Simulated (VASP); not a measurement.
Input of a VASP 6.6.1 run:

The input INCAR:

```
PREC = Accurate
ENCUT = 520
EDIFF = 1E-6
ISMEAR = -1
SIGMA = 0.05
LREAL = F
LASPH = T
NELM = 100
ALGO = Normal
ISIF = 2
LWAVE = F
LCHARG = F
GGA = PE
ISYM = 0
NBANDS = 44
```

KPOINTS

```
Automatic mesh
0
Gamma
  2 4 4
  0.5 0.5 0.5
```

The input POSCAR:

```
Hf2Pd5
1.0
   -2.0384160000      6.0823810000      3.9151130000
    4.0094850000     -0.0086870000     -0.0203230000
    2.0210430000      1.9888220000     -3.8666080000
Hf Pd
2 5
Direct
    0.9881582290      0.0525134069      0.9688551046
    0.5254510736      0.0224359399      0.4768019835
    0.3553205183      0.3019625842      0.7546071893
    0.8841174865      0.2901256196      0.3489336499
    0.1123926964      0.7890255740      0.5953509484
    0.6246930694      0.7212252989      0.1050340493
    0.7546559467      0.5257823513      0.7241806857
```

Potentials or basis: VASP PAW PBE potentials, release 64 (Hf_pv, Pd).

Command:

```sh
$ cat potpaw_PBE.64/Hf_pv/POTCAR potpaw_PBE.64/Pd/POTCAR > POTCAR
$ mpirun -np 1 vasp_std > vasp.out
```

Task: What does it give for the band gap on the k mesh?

Result: None (metal or under the smearing width).

Task: Predict the largest force.

Result: 1.790 eV/Å.

Forces in eV/Å, atoms in the order of the input:
```
Hf  -0.620  0.939  0.299
Hf  -0.401 -1.492 -0.307
Pd   0.272  1.197 -0.626
Pd  -0.213  0.142  0.278
Pd  -0.359  0.557  0.733
Pd   1.542 -0.908  0.026
Pd  -0.222 -0.436 -0.403
```

Caveat: the k mesh is coarse (spacing up to 0.44 Å⁻¹), so the values aren't converged. The run has no spin-orbit coupling, so splittings on Hf are missing.

The PBE single point behind this (7 atoms in its input) took 2.4 min (wall time) on one MPI rank of Intel Xeon Platinum 8375C (Ice Lake). The host was shared, so the time is rough.
